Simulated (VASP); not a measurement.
Calculation: PBE GGA, VASP's PBE PAW potentials (set 64) (plane waves; VASP).

The input files of a VASP run:

INCAR:
```
ALGO  =  Normal
EDIFF  =  1E-6
ENCUT  =  400
GGA  =  PE
ISIF  =  2
ISMEAR  =  1
LASPH  =  .TRUE.
LCHARG  =  .FALSE.
LMAXMIX  =  4
LREAL  =  .FALSE.
LWAVE  =  .FALSE.
NELM  =  100
PREC  =  Accurate
SIGMA  =  0.1
SYSTEM  =  Ga
```

POSCAR:
```
Ga
1
    2.2770080000    -3.9246570000     0.0000000000
    2.2770080000     3.9246570000     0.0000000000
    0.0000000000     0.0000000000     4.5536810000
Ga
4
Direct
  0.1549000000   0.8451000000   0.9190000000
  0.3451000000   0.6549000000   0.4190000000
  0.6549000000   0.3451000000   0.5810000000
  0.8621550000   0.1719550000   0.0810000000
```

### KPOINTS
```
K-points
0
M
2 2 2
0 0 0
```

POTCAR, in this order: Ga_d (PBE.64 set). Program: vasp_std.

The resulting files:

### OSZICAR
```
       N       E                     dE             d eps       ncg     rms          rms(c)
DAV:   1     0.326576574519E+03    0.32658E+03   -0.22721E+04   248   0.274E+03
DAV:   2     0.257745252282E+02   -0.30080E+03   -0.29626E+03   248   0.508E+02
DAV:   3    -0.109933202769E+02   -0.36768E+02   -0.36678E+02   297   0.142E+02
DAV:   4    -0.118464277619E+02   -0.85311E+00   -0.85267E+00   283   0.265E+01
DAV:   5    -0.118654010417E+02   -0.18973E-01   -0.18972E-01   306   0.395E+00    0.236E+00
DAV:   6    -0.117763489391E+02    0.89052E-01   -0.22313E-01   297   0.657E+00    0.131E+00
DAV:   7    -0.117588579398E+02    0.17491E-01   -0.72746E-02   308   0.297E+00    0.308E-01
DAV:   8    -0.117579986117E+02    0.85933E-03   -0.18056E-02   283   0.167E+00    0.548E-02
DAV:   9    -0.117581266152E+02   -0.12800E-03   -0.15927E-03   283   0.134E+00    0.285E-02
DAV:  10    -0.117581434706E+02   -0.16855E-04   -0.31130E-04   306   0.587E-01    0.116E-02
DAV:  11    -0.117581554770E+02   -0.12006E-04   -0.11564E-04   468   0.163E-01    0.583E-03
DAV:  12    -0.117581575789E+02   -0.21019E-05   -0.21136E-05   370   0.627E-02    0.185E-03
DAV:  13    -0.117581581727E+02   -0.59376E-06   -0.77920E-06   269   0.415E-02
   1 F= -.11758158E+02 E0= -.11759128E+02  d E =0.290893E-02
```

**OUTCAR**
```
------------------------ aborting loop because EDIFF is reached ----------------------------------------
  FORCE on cell =-STRESS in cart. coord.  units (eV):
  Direction    XX          YY          ZZ          XY          YZ          ZX
  --------------------------------------------------------------------------------------
  Total        2.9700305     -1.6802297     -4.6603058     -0.1292541     -0.0339293      0.1516569
  in kB       58.4672444    -33.0765637    -91.7415639     -2.5444627     -0.6679236      2.9854777
  external PRESSURE =     -22.1169611 kB  Pullay stress =       0.0000000 kB
  volume of cell :       81.39
      direct lattice vectors                 reciprocal lattice vectors
     2.277008000 -3.924657000  0.000000000     0.219586405 -0.127399668  0.000000000
     2.277008000  3.924657000  0.000000000     0.219586405  0.127399668  0.000000000
     0.000000000  0.000000000  4.553681000     0.000000000  0.000000000  0.219602559
 POSITION                                       TOTAL-FORCE (eV/Angst)
 -----------------------------------------------------------------------------------
      2.27701      2.70880      4.18483         0.171261      0.278803      0.352256
      2.27701      1.21586      1.90799         0.119923     -0.268164      0.381365
      2.27701     -1.21586      2.64569        -0.142719      0.261592     -0.354798
      2.35468     -2.70880      0.36885        -0.148465     -0.272231     -0.378824
 -----------------------------------------------------------------------------------
    total drift:                               -0.000046     -0.000083     -0.000027
  FREE ENERGIE OF THE ION-ELECTRON SYSTEM (eV)
  ---------------------------------------------------
  free  energy   TOTEN  =       -11.7581581727 eV

  energy  without entropy=      -11.7610671045  energy(sigma->0) =      -11.75912782
```
(Selected blocks of OUTCAR.)

### OUTCAR
```
 val. band max:        4.9017844604   @ k =  -0.2500   0.2500   0.2500

 cond. band min:       5.5859065344   @ k =   0.2500  -0.2500   0.2500


 Fermi energy:         4.9831204570

 k-point     1 :       0.2500    0.2500    0.2500
  band No.  band energies     occupation
      1     -10.5000      2.00000
      2     -10.4630      2.00000
      3     -10.4554      2.00000
      4     -10.4463      2.00000
      5     -10.3858      2.00000
      6     -10.3801      2.00000
      7     -10.3619      2.00000
      8     -10.3087      2.00000
      9     -10.3003      2.00000
     10     -10.2496      2.00000
     11     -10.2309      2.00000
     12     -10.2100      2.00000
     13     -10.1699      2.00000
     14     -10.1618      2.00000
     15     -10.1483      2.00000
     16     -10.1319      2.00000
     17     -10.0830      2.00000
     18     -10.0352      2.00000
     19     -10.0197      2.00000
     20      -9.9683      2.00000
     21      -3.8307      2.00000
     22      -2.2359      2.00000
     23      -1.1018      2.00000
     24       0.8594      2.00000
     25       1.9623      2.00000
     26       3.6100      2.00000
     27       6.1552     -0.00000
     28       7.2612      0.00000
     29       8.6943      0.00000
     30       9.2672      0.00000
     31       9.9033      0.00000

 k-point     2 :      -0.2500   -0.2500    0.2500
  band No.  band energies     occupation
      1     -10.4954      2.00000
      2     -10.4705      2.00000
      3     -10.4562      2.00000
      4     -10.4505      2.00000
      5     -10.3881      2.00000
      6     -10.3727      2.00000
      7     -10.3582      2.00000
      8     -10.3048      2.00000
      9     -10.3014      2.00000
     10     -10.2518      2.00000
     11     -10.2234      2.00000
     12     -10.2142      2.00000
     13     -10.1668      2.00000
     14     -10.1577      2.00000
     15     -10.1501      2.00000
     16     -10.1335      2.00000
     17     -10.0961      2.00000
...
```

The compound is Ga in the alpha structure. The cell was not relaxed at this level, and one atom (the fourth) is displaced from its ideal site. The k-mesh is coarse (spacing up to 0.80 per Å, 2π included), so the numbers may not be converged in it. The gap between the printed valence band maximum and conduction band minimum is an artefact of sampling only four k-points: alpha-Ga is a metal. The run is one of a series of settings (KPOINTS 2×2×2 Monkhorst-Pack mesh against the base run), some of them coarse on purpose.
